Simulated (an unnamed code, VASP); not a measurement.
# SnTeSe: VASP beside the unnamed code, part 2 of 2

One calculation is typed for both programs; each brings its own data sets. How far apart do they land? The cell is taken from a series of runs on this material, whose earlier steps may have relaxed, scaled, displaced or heated it; both programs get it as it stands.

VASP 6.6.1 and the unnamed code.

So far: The starting structure; VASP: zone-centre phonons, PBE.

## (3) the unnamed code: zone-centre phonons, PBE

Level of this step: the unnamed code beside VASP: Kohn-Sham DFT, plane waves, PBE (unnamed code).

The unnamed code runs on its PAW soft_1 files.

The same cell, functional, mesh and smearing now go to the unnamed code, which takes its cutoff from its data sets.

Contents of input.yaml:

```yaml
crystal:
  lattice:
    - [3.9926122787, 0.0, 0.0]
    - [-1.9963061393, 3.5960118072, 0.0]
    - [0.0, 0.0, 30.0]
  atoms:
    - { symbol: Sn, position: [-0.0026635949, -0.0053271898, 0.3350912354] }
    - { symbol: Se, position: [0.3330367169, 0.6660734339, 0.3864741197] }
    - { symbol: Te, position: [0.6696268779, 0.3392537558, 0.2751013114] }
  periodic: [true, true, false]
kpoints:
  mp_grid: { grid: [12, 12, 1] }
hamiltonian:
  xc: pbe
  pseudopotentials: { kind: paw, paw: { folder: soft_1 } }
scf:
  occupations: { method: methfessel_paxton, width: 0.2 }
output:
  eigenvalues: true
phonons:
  method: dfpt
```

The run is started by

```sh
$ dft run input.yaml --threads 8 --pin off --max-ram 16384MiB --backend cpu --events-out ev --progress --plain --runs-dir out
```

Numbers of over 12 decimals in the logs are rounded to 6 here.

Output:

```text
zone centre: on kpoints.mp_grid the ground state, and the responses unless they are solved on pairs of k-points, stand on 43 of the mesh's 144 k-points, reduced under 2 symmetry operations, with k and −k counted as one. Each operation leaves every solved displacement unchanged or reverses it
Engine: dft, x86_64-unknown-linux-gnu
Pseudopotentials: kind: paw
Pseudopotential: Sn, paw, valence charge 14, recommended cutoff 420 eV (normal), soft_1/Sn.paw
Pseudopotential: Se, paw, valence charge 16, recommended cutoff 420 eV (normal), soft_1/Se.paw
Pseudopotential: Te, paw, valence charge 16, recommended cutoff 420 eV (normal), soft_1/Te.paw
Functional definition: PBE
  parameter kappa = 0.804
  parameter beta = 0.066725
  exchange = pbe_x(kappa = kappa, mu = beta*pi^2/3)
  correlation = pbe_c(beta = beta)
Crystal: 3 atoms, lattice volume = 430.724 Å³
Basis set: ecut = 420 eV, 8387 PW (Γ), exchange–correlation on 60×60×432 points (8 copies of the dense FFT grid, shifted against one another)
Bands: 28, of which v1, the nominal top of the filled ones, is band 23 counted from 1 (22 counted from 0)
Symmetry: 2 space group operations
k-points: 43 of 144 (time reversal used)
Non-local potential: Sn, projectors of the file, l = 0: 2, l = 1: 2, l = 2: 2, l = 3: 1
Non-local potential: Se, projectors of the file, l = 0: 2, l = 1: 2, l = 2: 3, l = 3: 1
Non-local potential: Te, projectors of the file, l = 0: 2, l = 1: 2, l = 2: 2, l = 3: 1
PAW form: soft (Blöchl's): semilocal exchange-correlation on the pseudo side does not see the compensation charge
PAW one-centre angular grid: Sn, 590 points (default); XC on 64 Gauss nodes
PAW one-centre angular grid: Se, 590 points (default); XC on 64 Gauss nodes
PAW one-centre angular grid: Te, 590 points (default); XC on 64 Gauss nodes
Initial density: superposition of atomic densities (neutral atoms: chi_scale 0, normalization atom)
Initial wavefunctions: pseudopotential atomic-orbital guess
Functional: x = pbe(κ = 0.804, μ = 0.219515), c = pbe(β = 0.066725)
iter 1 solved again at ethr=2.06e-3 eV; its pass at ethr=3.10e-3 eV (dr2=9.47e-1 eV) is discarded
SCF iter   1: F=—  HF=-18474.136381 eV  |F-HF|=—  |Δ(HF+E_count)|=         —  Δρ=1.11e-2  dr2=9.59e-1  ethr=2.06e-3  ⟨swp⟩=1.1  Hψ=9376  notcnv=0
preconditioner: auto → LDOS  [metal: Δε(μ)=0.087 eV  Ē_g=8.892 eV  σ=0.200 eV  W_gap=0.36  n_scr=50 (ndim 8)  ℏωp=7.2 eV  f_vac=0.756  D(μ)=0.71/eV (n_scr^D=4)  β→1.0]
SCF iter   2: F=—  HF=-18474.136260 eV  |F-HF|=—  |Δ(HF+E_count)|=   1.21e-4  S|Δr|=    0.00e0  Δρ=8.24e-3  dr2=1.50e0  ethr=2.06e-3  ⟨swp⟩=4.1  Hψ=3028  notcnv=0  defer=9
SCF iter   3: F=—  HF=-18473.938492 eV  |F-HF|=—  |Δ(HF+E_count)|=   1.98e-1  S|Δr|=    0.00e0  Δρ=1.71e-3  dr2=8.64e-2  ethr=2.06e-3  ⟨swp⟩=3.4  Hψ=2116  notcnv=0  defer=13
SCF iter   4: F=—  HF=-18473.932533 eV  |F-HF|=—  |Δ(HF+E_count)|=   5.96e-3  S|Δr|=    0.00e0  Δρ=6.07e-4  dr2=2.71e-3  ethr=1.88e-4  ⟨swp⟩=2.4  Hψ=1835  notcnv=0  defer=12
SCF iter   5: F=—  HF=-18473.931807 eV  |F-HF|=—  |Δ(HF+E_count)|=   7.26e-4  S|Δr|=    0.00e0  Δρ=1.36e-4  dr2=1.11e-4  ethr=5.89e-6  ⟨swp⟩=3.4  Hψ=2393  notcnv=0  defer=12
SCF iter   6: F=—  HF=-18473.931875 eV  |F-HF|=—  |Δ(HF+E_count)|=   6.82e-5  S|Δr|=    0.00e0  Δρ=4.40e-5  dr2=1.95e-5  ethr=2.42e-7  ⟨swp⟩=3.2  Hψ=2249  notcnv=0  defer=12
SCF iter   7: F=—  HF=-18473.931877 eV  |F-HF|=—  |Δ(HF+E_count)|=   1.68e-6  S|Δr|=    0.00e0  Δρ=1.31e-5  dr2=8.42e-7  ethr=4.24e-8  ⟨swp⟩=3.3  Hψ=2268  notcnv=0  defer=12
SCF iter   8: F=—  HF=-18473.931873 eV  |F-HF|=—  |Δ(HF+E_count)|=   4.09e-6  S|Δr|=    0.00e0  Δρ=5.12e-6  dr2=2.05e-7  ethr=1.83e-9  ⟨swp⟩=3.0  Hψ=2331  notcnv=0  defer=12
SCF iter   9: F=—  HF=-18473.931873 eV  |F-HF|=—  |Δ(HF+E_count)|=   6.26e-8  S|Δr|=    0.00e0  Δρ=1.31e-6  dr2=6.47e-9  ethr=4.47e-10  ⟨swp⟩=3.2  Hψ=2382  notcnv=0  defer=12
SCF iter  10: F=—  HF=-18473.931873 eV  |F-HF|=—  |Δ(HF+E_count)|=   3.68e-8  S|Δr|=    0.00e0  Δρ=4.02e-7  dr2=1.13e-9  ethr=1.41e-11  ⟨swp⟩=2.9  Hψ=2452  notcnv=0  defer=12
SCF iter  11: F=—  HF=-18473.931873 eV  |F-HF|=—  |Δ(HF+E_count)|=   2.21e-9  S|Δr|=    0.00e0  Δρ=1.03e-7  dr2=3.62e-11  ethr=2.46e-12  ⟨swp⟩=3.0  Hψ=2406  notcnv=0  defer=12
SCF iter  12: F=-18473.931873 eV  HF=-18473.931873 eV  |F-HF|=4.33e-10  |Δ(HF+E_count)|=   1.40e-9  S|Δr|=    0.00e0  Δρ=2.84e-8  dr2=2.01e-12  ethr=1.00e-12  ⟨swp⟩=16.9  Hψ=8493  notcnv=0
SCF 1 converged in 12 iterations: F = -18473.931873 eV  dr2 = 2.01e-12
  greatest PAW one-centre occupation: 1.000 electrons in one spin orbital (limit 2), on the Se atom at site 1 (counted from 0), in its partial waves of l = 2
DFPT response loops at Γ: preconditioner auto → none (partly filled bands, converged f_vac=0.760); β = 0.50; Broyden in place of MSR1
SCF converged after 12 iterations
Stability not checked: this state was not tested for a lower state beside it, because cold or Methfessel-Paxton smearing, or corrected tetrahedra, fill the levels in a way that the test cannot read (fill_not_monotonic; see scf.lower_state_search)
Free energy (F): -18473.931873 eV
Harris-Foulkes:  -18473.931873 eV  (|F-HF|=4.33e-10)
Internal energy: -18473.933274 eV  (E = F + TS)
E sigma→0 (E₀):  -18473.932223 eV
Entropy (-TS):   0.001401 eV (0.467 meV/atom)
Fermi energy:    -5.386944 eV
--- Per-component energies (eV) ---
  E_band       = -1376.317820
  E_kinetic    = 448.371255
  E_local      = -82835.693466  (includes V_loc(G=0)·N_el)
  E_nonlocal   = -143.452560
  E_hartree    = 41167.251234
  E_xc         = -331.195339
  E_vxc        = -269.613507  (∫ρ·V_xc dr)
  E_paw        = -11172.488421  (= ΣΔE_a)
  E_vpaw       = -910.432051  (= ΣTr[D̂ρ^β])
  E_aug_tail   = 0.000026  (compensation charges beyond the density's cutoff)
  E_ewald      = 34393.273997
  E_smearing   = 0.001401  (= −TS)
  E_closure    = -0.000000  (closes the sum)
  Σ components = -18473.931873   (vs F -18473.931873, Δ=0.00e0)
--- Band table (eV; the first three rows and the last of 43) ---
  k-point 0: bands = [... 19 lower, -6.5391, -6.5028, -5.5844, -5.2733, -4.8180, -2.8950, -1.9558 (-1.9558°), -1.7506, ... 1 higher]
  k-point 1: bands = [... 19 lower, -6.6872, -6.6159, -5.9954, -5.2995, -4.4594, -2.4491, -2.0569 (-2.0569°), -1.6135, ... 1 higher]
  k-point 2: bands = [... 19 lower, -6.9169, -6.8865, -6.4886, -5.3833, -4.1360, -2.3489, -1.3868 (-1.3868°), -1.2800, ... 1 higher]
  k-point 42: bands = [... 19 lower, -8.8205, -7.9245, -6.8194, -6.1790, -4.4680, -1.6156, -0.8168, -0.5333, ... 1 higher]
  ° read free of the cell's end (the report's vacuum.weakly_bound_levels)
--- Phonons (Γ-DFPT): 9 representative perturbations + reference, on 43 of 144 k-points (Σ response iterations 35) ---
  k mesh reduced under 2 symmetry operations, with k and −k counted as one. Each operation leaves every solved displacement unchanged or reverses it
  ASR residual: 5.726e-5 → 0.000e0 eV/Å²; symmetrization residual: 1.169e-5 eV/Å²
  ASR residual per site (eV/Å²): 4.99e-5 4.09e-5 5.73e-5
  Γ frequencies (cm⁻¹): 0.00 0.00 0.00 73.64 81.19 104.71 117.09 132.44 203.05
  non-analytic LO–TO correction: not included (Born effective charges unavailable; polar crystals: no LO–TO splitting at Γ)
```

Run time: 57 s. Hardware: 8 threads of AMD EPYC 7B13 (Zen 3), shared host; peak memory 2.4 GiB.

Reading the cycles: dr2 is the Hartree energy of the density residual (eV), the measure of convergence; HF is the Harris–Foulkes estimate of the energy, which meets the free energy F at convergence.

## (4) Comparison

Known differences besides the potentials themselves: the unnamed code cuts the interaction across the vacuum, VASP repeats the sheet without a dipole correction; the data sets hold 46 valence electrons in the unnamed code (on its PAW soft_1 files) and 26 in VASP; the cutoff is 420 eV in the unnamed code and 500 eV in VASP. Total energies have different zeros and are not compared.

The two programs side by side:

```tsv
quantity	unnamed code	VASP	difference
optical mode 1 (cm⁻¹)	73.6	73.6	+0.06 %
optical mode 2 (cm⁻¹)	81.2	81.3	-0.08 %
optical mode 3 (cm⁻¹)	104.7	104.7	-0.01 %
optical mode 4 (cm⁻¹)	117.1	116.8	+0.25 %
optical mode 5 (cm⁻¹)	132.4	132.7	-0.18 %
optical mode 6 (cm⁻¹)	203.1	203.6	-0.26 %
```

Modes are paired by rising frequency, not by their patterns, so a pair may set unlike modes beside each other; they are those without the splitting of longitudinal modes. Where the cell holds vacuum, a pressure given here is an average over it and none of the material.

## (5) Results

| Property | Result |
| --- | --- |
| r.m.s. difference of the optical zone-centre modes, each program's sorted by frequency (zone-centre phonons, PBE) | 0.27 cm⁻¹ |

The r.m.s. difference of the optical zone-centre modes, each program's sorted by frequency is 0.27 cm⁻¹ (zone-centre phonons, PBE). The data sets hold unlike numbers of valence electrons (46 in the unnamed code and 26 in VASP), so part of the differences may come from the potentials. How closely two codes agree says nothing of how well the functional describes the real material.

[Lines on the potential files, build, host, timing and source positions are cut from VASP's logs without a mark.]

[Logs are printed without paths, hosts, clocks, repeated set-up lines and the standing remarks that a program may print on its own settings, such as how far it seeks lower states.]

[Hosts, paths, dates, database ids (printed as entryN), source tags and the programs' standing remarks are cut or masked in the printed files.]

[VASP runs that did not converge can be left out without a line of their own.]
